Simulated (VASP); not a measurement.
**AgF (wurtzite): one PBEsol single-point calculation in two programs**

```
CELL_PARAMETERS angstrom
3.08593 0.00000 0.00000
-1.54296 2.67249 0.00000
0.00000 0.00000 7.44387
ATOMIC_POSITIONS crystal
Ag 0.33333 0.66667 0.04322
Ag 0.66667 0.33333 0.54322
F 0.33333 0.66667 0.33178
F 0.66667 0.33333 0.83178
```

The two codes use different PAW datasets and cutoffs. VASP's cell holds 36 valence electrons and the unnamed code's 52. The unnamed code's stress includes a Pulay correction; VASP's doesn't.

Cutoffs: 520 eV in VASP, 420 eV in the unnamed code. k meshes: 12×12×4 and 12×12×4.

```tsv
	VASP	unnamed code
gap between bands v and c	0.27 eV	0.27 eV
least direct gap	0.67 eV	0.67 eV
pressure	-1.9 GPa	-1.6 GPa
largest force	0.07 eV/Å	0.08 eV/Å
```

Band v is the last that the valence electrons fill when counted band by band, and c is the next. Levels in eV from the top of v, the unnamed code:

| point | v−1 | v | c | c+1 |
| --- | --- | --- | --- | --- |
| Γ | -0.41 | -0.41 | 0.27 | 3.51 |
| M | -0.23 | -0.18 | 4.89 | 5.23 |
| K | -0.09 | -0.09 | 7.21 | 7.56 |
| A | -0.75 | -0.75 | 1.58 | 1.58 |
| L | -0.39 | -0.39 | 4.94 | 4.94 |
| H | -0.18 | -0.18 | 7.41 | 7.41 |

VASP:

```
point    v−1      v     c   c+1
    Γ  -0.40  -0.40  0.27  3.52
    M  -0.23  -0.18  4.89  5.23
    K  -0.09  -0.09  7.21  7.57
    A  -0.75  -0.75  1.58  1.58
    L  -0.40  -0.40  4.94  4.94
    H  -0.18  -0.18  7.41  7.41
```

Forces (eV/Å), VASP:

| atom | Fx | Fy | Fz |
| --- | --- | --- | --- |
| Ag | 0.000 | 0.000 | 0.070 |
| Ag | 0.000 | 0.000 | 0.070 |
| F | 0.000 | 0.000 | -0.070 |
| F | 0.000 | 0.000 | -0.070 |

unnamed code:

```
atom     Fx     Fy      Fz
  Ag  0.000  0.000   0.079
  Ag  0.000  0.000   0.079
   F  0.000  0.000  -0.079
   F  0.000  0.000  -0.079
```

Cost: the PBEsol single point behind this (4 atoms in its input) needed 60 s on one MPI rank of Intel Xeon Platinum 8488C. Launch command: `mpirun -np 1 vasp_std`. The host was shared with other jobs, which can slow a run.
